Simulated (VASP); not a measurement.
Al2O3 (corundum): the PBEsol highest Γ mode (no LO-TO splitting) against the volume, with shape and ions relaxed at each volume; PBEsol's own equilibrium is at 8.565 Å³/atom. VASP (PAW), 520 eV cut-off, 7×7×7 Γ-centred mesh, Gaussian smearing of 0.010 eV, potentials Al O.  Fit ln ω as a straight line in ln V.

```tsv
V (Å³/atom)	ln(ω/cm⁻¹)
7.537	6.8041
7.794	6.7510
8.051	6.6989
8.308	6.6480
8.565	6.5983
8.822	6.5563
```

Task: Fit the rows as the text says and predict the value at 9.079.

Result: The slope is -1.59. It is an average over the rows, not one mode's Grüneisen parameter: the fall of ln ω slows abruptly past 8.565, which points to another mode becoming the highest there. The line misses the rows by up to 0.0025 and gives 6.5082 at 9.079. The run gave 6.5155, +0.0073 from the line.

Left out are failed runs and those whose mesh is unfit for this quantity.

The compound is Al2O3 in the corundum structure.
